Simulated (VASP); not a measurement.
Consider the following.

```xyz
4
Lattice="1.9045 1.0996 6.1278 -1.9045 1.0996 6.1278 0.0000 -2.1992 6.1278" Properties=species:S:1:pos:R:3 pbc="T T T"
Ca     0.0000     0.0000     0.0000
Mn     0.0000     0.0000     9.1918
S      0.0000     0.0000     4.4393
S      0.0000     0.0000    13.9442
```

The numbers are results of PBEsol GGA, VASP's PBE PAW potentials (set 64) (plane waves; VASP), not measurements. Numerical set-up: 400 eV cut-off, Gaussian smearing of 0.050 eV, potentials Ca_sv Mn_pv S.

The run is spin-polarised and ferromagnetic (one Mn per cell, 5 μB per cell). Other spin orders were not tried in this run.

### Question
Give the spin-up energies of bands 10 to 22 at the high-symmetry points, in eV from the Fermi level.

### Answer

```csv
band,Γ,T,H2,L,S0,F
10,-5.79,-4.66,-5.27,-5.51,-5.28,-6.04
11,-4.24,-4.11,-5.00,-4.89,-4.92,-4.80
12,-4.24,-4.11,-4.58,-4.04,-4.64,-4.08
13,-2.80,-3.35,-3.97,-3.98,-3.94,-3.87
14,-2.80,-2.78,-3.68,-3.61,-3.72,-2.91
15,-2.43,-2.78,-3.53,-3.15,-3.57,-2.90
16,-1.52,-2.21,-2.63,-2.67,-2.63,-2.59
17,-1.52,-2.18,-2.23,-2.50,-2.19,-2.51
18,-1.28,-2.18,-2.16,-2.33,-2.19,-2.37
19,-0.70,0.01,-0.80,-0.62,-0.84,-0.61
20,-0.70,0.01,-0.55,-0.28,-0.57,-0.47
21,2.38,2.40,3.00,2.17,3.00,1.98
22,3.15,3.49,3.64,3.87,3.94,2.81
```

### Question
Give the spin-down energies of bands 10 to 22 at the high-symmetry points, in eV from the Fermi level.

### Answer

```csv
band,Γ,T,H2,L,S0,F
10,-5.32,-3.96,-4.76,-4.90,-4.78,-5.52
11,-2.97,-3.18,-4.52,-4.62,-4.41,-4.53
12,-2.97,-2.62,-4.03,-3.38,-4.12,-2.84
13,-1.32,-2.62,-3.53,-3.00,-3.54,-2.73
14,-1.32,-2.00,-2.69,-2.91,-2.77,-2.66
15,-1.11,-2.00,-2.62,-2.61,-2.61,-2.36
16,0.98,1.10,1.13,0.82,1.15,-0.02
17,0.98,1.10,1.53,1.66,1.60,1.61
18,1.19,1.21,1.65,1.67,1.61,1.66
19,1.73,2.57,2.28,2.31,2.25,2.19
20,1.73,2.57,2.45,2.48,2.44,2.59
21,2.94,2.62,3.68,2.58,3.69,3.14
22,3.60,3.64,3.96,4.91,4.13,3.85
```

It has no gap at this level in the ferromagnetic order: it comes out as a semimetal, with the spin-up valence top at T only just overlapping the spin-down conduction bottom at F.

The structure comes from a computed database's CaMnS2 entry (R-3m); how it stands against other phases isn't given here. It was relaxed first.
